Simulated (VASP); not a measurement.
# Adsorption sites of N on Au(111), part 4 of 8

Where does N sit on Au(111), and how strongly does it bind?

VASP 6.6.1, plane waves and PAW; the level of theory is named at each step.

So far. Step 6 (Relaxing the atoms): The run ended after 4 ionic steps, 0.015 eV below its first step, once the forces on the free atoms met EDIFFG = -0.03. Step 6 (Relaxing the atoms): Energy at zero smearing: -17.03458 eV.

### Step 7. Relaxing the adsorbate, site ontop

This step: PBEsol; plane waves and PAW (Au, N) (VASP 6.6.1).

System of this step: Au12N (Au(111)). The cell holds 13 atoms: 12 Au and 1 N. Cell: a = 5.772 Å, b = 5.772 Å, c = 19.713 Å, α = 90.0°, β = 90.0°, γ = 60.0°. It derives from Au. N over the ontop site of Au(111). Vacuum lies along c.

The adsorbate starts over a high-symmetry site, and it relaxes with the upper layers within that symmetry.

File INCAR:

```
SYSTEM = Au12N
PREC = Normal
ENCUT = 440
EDIFF = 1E-05
NELM = 120
ISMEAR = 1
SIGMA = 0.15
LREAL = Auto
ALGO = Fast
GGA = PS
NBANDS = 84
LASPH = .TRUE.
LORBIT = 11
LWAVE = .FALSE.
LCHARG = .FALSE.
KPAR = 4
IBRION = 2
NSW = 50
ISIF = 2
EDIFFG = -0.03
POTIM = 0.4
MAXMIX = 40
IDIPOL = 3
LDIPOL = .TRUE.
DIPOL = 0.5 0.5 0.519
```

File POSCAR:

```
Au12N
1.0
    5.7719334496      0.0000000000      0.0000000000
    2.8859667248      4.9986409963      0.0000000000
    0.0000000000      0.0000000000     19.7127639270
Au N
12 1
Selective dynamics
Direct
    0.1666666700      0.1666666700      0.3804641500  F F F
    0.6666666700      0.1666666700      0.3804641500  F F F
    0.1666666700      0.6666666700      0.3804641500  F F F
    0.6666666700      0.6666666700      0.3804641500  F F F
    0.8333333300      0.3333333300      0.5022012800  T T T
    0.3333333300      0.3333333300      0.5022012800  T T T
    0.8333333300      0.8333333300      0.5022012800  T T T
    0.3333333300      0.8333333300      0.5022012800  T T T
    0.0000000000      0.0000000000      0.6236963700  T T T
    0.5000000000      0.0000000000      0.6236963700  T T T
    0.0000000000      0.5000000000      0.6236963700  T T T
    0.5000000000      0.5000000000      0.6236963700  T T T
    0.0000000000      0.0000000000      0.7200806200  T T T
```

File KPOINTS:

```
Automatic mesh
0
Gamma
6 6 1
0 0 0
```

PAW data sets: Au and N (PBE family, release 64).

Started as:

```sh
$ mpirun -np 4 vasp_std
```

The program printed:

```text
[banner, memory and clock lines left out]
running    4 mpi-ranks, on    1 nodes
 distrk:  each k-point on    1 cores,    4 groups
 distr:  one band on    1 cores,    1 groups

 POSCAR found type information on POSCAR AuN
 POSCAR found :  2 types and      13 ions
 [... a notice as in an earlier step ...]

 LDA part: xc-table for (Slater+PW92), standard interpolation
 POSCAR, INCAR and KPOINTS ok, starting setup
 FFT: planning ... GRIDC
 FFT: planning ... GRID_SOFT
 FFT: planning ... GRID
 WAVECAR not read
 entering main loop
       N       E                     dE             d eps       ncg     rms          rms(c)
DAV:   1     0.869356223465E+03    0.86936E+03   -0.56042E+04  1176   0.122E+03
DAV:   2     0.485179846775E+01   -0.86450E+03   -0.80383E+03  1380   0.271E+02
DAV:   3    -0.537374540658E+02   -0.58589E+02   -0.55717E+02  1364   0.641E+01
DAV:   4    -0.554035951007E+02   -0.16661E+01   -0.16544E+01  1344   0.113E+01
DAV:   5    -0.554584793327E+02   -0.54884E-01   -0.54766E-01  1444   0.201E+00    0.314E+01
RMM:   6    -0.676965984615E+02   -0.12238E+02   -0.23124E+01  1181   0.156E+01    0.309E+01
RMM:   7    -0.506389803943E+02    0.17058E+02   -0.15707E+01  1180   0.977E+00    0.206E+01
RMM:   8    -0.514762029525E+02   -0.83722E+00   -0.61803E+00  1182   0.696E+00    0.174E+01
RMM:   9    -0.482397428994E+02    0.32365E+01   -0.32086E+00  1197   0.479E+00    0.798E+00
RMM:  10    -0.474860117409E+02    0.75373E+00   -0.77146E-01  1181   0.256E+00    0.319E+00
RMM:  11    -0.474630011937E+02    0.23011E-01   -0.19388E-01  1184   0.152E+00    0.241E+00
RMM:  12    -0.474865442373E+02   -0.23543E-01   -0.61504E-02  1197   0.614E-01    0.317E+00
RMM:  13    -0.474226619372E+02    0.63882E-01   -0.20872E-02  1191   0.440E-01    0.402E-01
RMM:  14    -0.474258206966E+02   -0.31588E-02   -0.25767E-03  1203   0.178E-01    0.320E-01
RMM:  15    -0.474258999322E+02   -0.79236E-04   -0.10593E-03  1214   0.897E-02    0.167E-01
RMM:  16    -0.474258962219E+02    0.37103E-05   -0.40986E-04  1221   0.464E-02    0.751E-02
RMM:  17    -0.474259689445E+02   -0.72723E-04   -0.70893E-05   942   0.272E-02    0.239E-02
RMM:  18    -0.474261211733E+02   -0.15223E-03   -0.84310E-05   922   0.211E-02    0.343E-02
RMM:  19    -0.474261860504E+02   -0.64877E-04   -0.36992E-05   786   0.122E-02    0.223E-02
RMM:  20    -0.474262466858E+02   -0.60635E-04   -0.24313E-05   752   0.959E-03    0.983E-03
RMM:  21    -0.474262648710E+02   -0.18185E-04   -0.10418E-05   716   0.653E-03    0.137E-02
RMM:  22    -0.474262682099E+02   -0.33389E-05   -0.20243E-06   448   0.363E-03
   1 F= -.47426268E+02 E0= -.47425605E+02  d E =-.474263E+02
 curvature:   0.00 expect dE= 0.000E+00 dE for cont linesearch  0.000E+00
 trial: gam= 0.00000 g(F)=  0.552E-01 g(S)=  0.000E+00 ort = 0.000E+00 (trialstep = 0.100E+01)
 search vector abs. value=  0.552E-01
 bond charge predicted
       N       E                     dE             d eps       ncg     rms          rms(c)
DAV:   1    -0.474334338112E+02   -0.71689E-02   -0.10762E+01  1212   0.964E+00    0.153E+00
RMM:   2    -0.474815722657E+02   -0.48138E-01   -0.21157E-01  1181   0.144E+00    0.310E+00
RMM:   3    -0.474681619921E+02    0.13410E-01   -0.28304E-02  1191   0.619E-01    0.206E+00
RMM:   4    -0.474562224222E+02    0.11940E-01   -0.39272E-02  1206   0.505E-01    0.165E+00
RMM:   5    -0.474539908306E+02    0.22316E-02   -0.40851E-03  1216   0.266E-01    0.145E+00
RMM:   6    -0.474426384054E+02    0.11352E-01   -0.35489E-03  1206   0.161E-01    0.562E-01
RMM:   7    -0.474418940597E+02    0.74435E-03   -0.11473E-03  1201   0.103E-01    0.135E-01
RMM:   8    -0.474421992297E+02   -0.30517E-03   -0.29830E-04  1185   0.592E-02    0.519E-02
RMM:   9    -0.474423225752E+02   -0.12335E-03   -0.17229E-04  1085   0.387E-02    0.833E-02
RMM:  10    -0.474422895788E+02    0.32996E-04   -0.22712E-05   752   0.163E-02    0.586E-02
RMM:  11    -0.474422858018E+02    0.37770E-05   -0.24149E-05   751   0.128E-02
   2 F= -.47442286E+02 E0= -.47441525E+02  d E =-.160176E-01
[... from here on, the cycles between the ionic steps are left out ...]
   3 F= -.47446380E+02 E0= -.47445661E+02  d E =-.201114E-01
   4 F= -.47446377E+02 E0= -.47445657E+02  d E =-.201086E-01
   5 F= -.47448202E+02 E0= -.47447444E+02  d E =-.182540E-02
   6 F= -.47449511E+02 E0= -.47448726E+02  d E =-.313393E-02
   7 F= -.47448842E+02 E0= -.47447987E+02  d E =-.246533E-02
   8 F= -.47449900E+02 E0= -.47449085E+02  d E =-.352295E-02
   9 F= -.47449849E+02 E0= -.47449024E+02  d E =-.347238E-02
  10 F= -.47449898E+02 E0= -.47449079E+02  d E =-.352099E-02
  11 F= -.47449881E+02 E0= -.47449058E+02  d E =-.350385E-02
  12 F= -.47450267E+02 E0= -.47449455E+02  d E =-.386608E-03
  13 F= -.47450533E+02 E0= -.47449744E+02  d E =-.652699E-03
  14 F= -.47450780E+02 E0= -.47449997E+02  d E =-.246217E-03
  15 F= -.47450865E+02 E0= -.47450093E+02  d E =-.331939E-03
  16 F= -.47450610E+02 E0= -.47449859E+02  d E =-.770162E-04
  17 F= -.47450945E+02 E0= -.47450181E+02  d E =-.411531E-03
  18 F= -.47450818E+02 E0= -.47450060E+02  d E =-.284199E-03
  19 F= -.47450902E+02 E0= -.47450141E+02  d E =-.368330E-03
  20 F= -.47450867E+02 E0= -.47450108E+02  d E =-.334090E-03
  21 F= -.47450881E+02 E0= -.47450122E+02  d E =-.348045E-03
  22 F= -.47450798E+02 E0= -.47450054E+02  d E =0.837672E-04
  23 F= -.47450716E+02 E0= -.47449979E+02  d E =0.165133E-03
 curvature:  -2.36 expect dE=-0.102E-02 dE for cont linesearch -0.257E-05
 trial: gam=-0.03544 g(F)=  0.431E-03 g(S)=  0.000E+00 ort = 0.639E-04 (trialstep = 0.566E+00)
 search vector abs. value=  0.431E-03
 bond charge predicted
       N       E                     dE             d eps       ncg     rms          rms(c)
DAV:   1    -0.474508178249E+02   -0.10487E-03   -0.29836E-02  1176   0.482E-01    0.822E-02
RMM:   2    -0.474508373869E+02   -0.19562E-04   -0.41211E-04  1124   0.705E-02    0.423E-02
RMM:   3    -0.474508470175E+02   -0.96306E-05   -0.64066E-05   870   0.287E-02
  24 F= -.47450847E+02 E0= -.47450107E+02  d E =-.130761E-03
 trial-energy change:   -0.000131  1 .order   -0.000110   -0.000243    0.000023
 step:   0.5168(harm=  0.5168)  dis= 0.00109  next Energy=   -47.450827 (dE=-0.111E-03)
 reached required accuracy - stopping structural energy minimisation
```

The job ended after 14 min (4 MPI ranks of Intel Xeon Platinum 8259CL at 2.50GHz (Skylake/Cascade Lake), shared host; peak memory 1.8 GiB).

Parts of OUTCAR (step 7):

```text
   k-points           NKPTS =      7   k-points in BZ     NKDIM =      7   number of bands    NBANDS=     84

   NELECT =     137.0000    total number of electrons

 dipolmoment           0.000000      0.000000      0.179128 electrons x Angstroem

 E-fermi :  -0.2628

 k-point     1 :       0.0000    0.0000    0.0000
  band No.  band energies     occupation
    ...
     63      -1.7688      2.00000
     64      -1.7008      2.00000
     65      -1.0691      2.00000
     66      -1.0690      2.00000
     67      -0.4709      2.06449
     68      -0.0592     -0.06640
     69       0.2683     -0.00001
     70       0.2683     -0.00001
     71       0.9749     -0.00000
     72       0.9899     -0.00000
    ...

  Total      -11.9428860    -11.9428860     -0.2884994      0.0000000      0.0000000      0.0000000
  in kB      -33.6433386    -33.6433386     -0.8127083      0.0000000      0.0000000      0.0000000
  external PRESSURE =     -22.6997952 kB  Pullay stress =       0.0000000 kB

 POSITION                                       TOTAL-FORCE (eV/Angst)
 -----------------------------------------------------------------------------------
      1.44298      0.83311      7.50000        -0.065358     -0.037734     -0.015754
      4.32895      0.83311      7.50000         0.065358     -0.037734     -0.015754
      2.88597      3.33243      7.50000        -0.000000      0.075469     -0.015754
      5.77193      3.33243      7.50000        -0.000000      0.000000      0.114787
      5.77193      1.66031      9.90068        -0.000000     -0.011576     -0.015192
      2.88597      1.66621      9.87928        -0.000000      0.000000      0.022665
      7.22003      4.16849      9.90068         0.010025      0.005788     -0.015192
      4.32383      4.16849      9.90068        -0.010025      0.005788     -0.015192
      5.77193      0.00000     12.31864        -0.000000      0.000000      0.011394
      2.88597      0.00061     12.25313        -0.000000      0.000257     -0.013525
      1.44351      2.49902     12.25313         0.000222     -0.000128     -0.013525
      4.32842      2.49902     12.25313        -0.000222     -0.000128     -0.013525
      5.77193      0.00000     14.17183        -0.000000      0.000000     -0.015431
 -----------------------------------------------------------------------------------
    total drift:                                0.000012      0.000007      0.286996

  FREE ENERGIE OF THE ION-ELECTRON SYSTEM (eV)
  ---------------------------------------------------
  free  energy   TOTEN  =       -47.4508470175 eV

  energy  without entropy=      -47.4486260679  energy(sigma->0) =      -47.45010670

 vacuum level on the upper side and lower side of the slab         5.986         4.882

[... 7 parts as in an earlier step ...]

[... 10 further parts left out ...]
```

The steps of the relaxation (22 of 24):

| step | energy less that of the first step (eV) | largest force (eV/Å) |
| --- | --- | --- |
| 1 | 0.0000 | 0.8485 |
| 2 | -0.0160 | 0.4777 |
| 3 | -0.0201 | 0.1243 |
| 4 | -0.0201 | 0.1186 |
| 5 | -0.0219 | 0.0772 |
| 6 | -0.0232 | 0.0498 |
| 8 | -0.0236 | 0.0762 |
| 9 | -0.0236 | 0.0969 |
| 10 | -0.0236 | 0.0755 |
| 11 | -0.0236 | 0.0897 |
| 12 | -0.0240 | 0.0655 |
| 13 | -0.0243 | 0.1311 |
| 14 | -0.0245 | 0.0750 |
| 15 | -0.0246 | 0.0316 |
| 16 | -0.0243 | 0.1311 |
| 17 | -0.0247 | 0.0573 |
| 19 | -0.0246 | 0.0708 |
| 20 | -0.0246 | 0.0942 |
| 21 | -0.0246 | 0.0774 |
| 22 | -0.0245 | 0.0836 |
| 23 | -0.0244 | 0.0872 |
| 24 | -0.0246 | 0.0227 |

The atoms that moved most (Å):

| atom | dx | dy | dz | length |
| --- | --- | --- | --- | --- |
| Au10 | 0.000 | 0.001 | -0.042 | 0.042 |
| Au11 | 0.001 | 0.000 | -0.042 | 0.042 |
| Au12 | -0.001 | 0.000 | -0.042 | 0.042 |
| Au9 | 0.000 | 0.000 | 0.024 | 0.024 |
| N13 | 0.000 | 0.000 | -0.023 | 0.023 |
| Au6 | 0.000 | 0.000 | -0.020 | 0.020 |
| Au7 | 0.005 | 0.003 | 0.001 | 0.006 |
| Au5 | 0.000 | -0.006 | 0.001 | 0.006 |

Final coordinates:

```xyz
13
Lattice="5.7719 0.0000 0.0000 2.8860 4.9986 0.0000 0.0000 0.0000 19.7128" Properties=species:S:1:pos:R:3
Au    1.4430    0.8331    7.5000
Au    4.3290    0.8331    7.5000
Au    2.8860    3.3324    7.5000
Au    5.7719    3.3324    7.5000
Au    5.7719    1.6603    9.9007
Au    2.8860    1.6662    9.8793
Au    7.2200    4.1685    9.9007
Au    4.3238    4.1685    9.9007
Au    0.0000    0.0000   12.3186
Au    2.8860    0.0006   12.2531
Au    1.4435    2.4990   12.2531
Au    4.3284    2.4990   12.2531
N     0.0000    0.0000   14.1718
```

This step gave:

| Item | Value |
| --- | --- |
| electronic cycles | 121 |
| electrons | 137 |
| free energy (TOTEN) | -47.45 eV |
| energy at zero smearing | -47.45 eV |
| Fermi energy | -0.2628 eV |
| dipole moment | 0, 0, 0.1791 e·Å |

The run ended after 24 ionic steps, 0.025 eV below its first step, once the forces on the free atoms met EDIFFG = -0.03.

VASP counts the dipole in electrons times Å, so a positive number points the physical dipole along −c.

(Continued in part 5 of 8.)

[Lines on the potential files, build, host, timing and source positions are cut from VASP's logs without a mark.]

[Logs are printed without paths, hosts, clocks, repeated set-up lines and the standing remarks that a program may print on its own settings, such as how far it seeks lower states.]

[Hosts, paths, dates, database ids (printed as entryN), source tags and the programs' standing remarks are cut or masked in the printed files.]

[Runs that stopped without an error message from VASP are left out.]

[In band tables of VASP the shares of atoms and orbitals are scaled to a sum of 1 inside the atoms' spheres.]
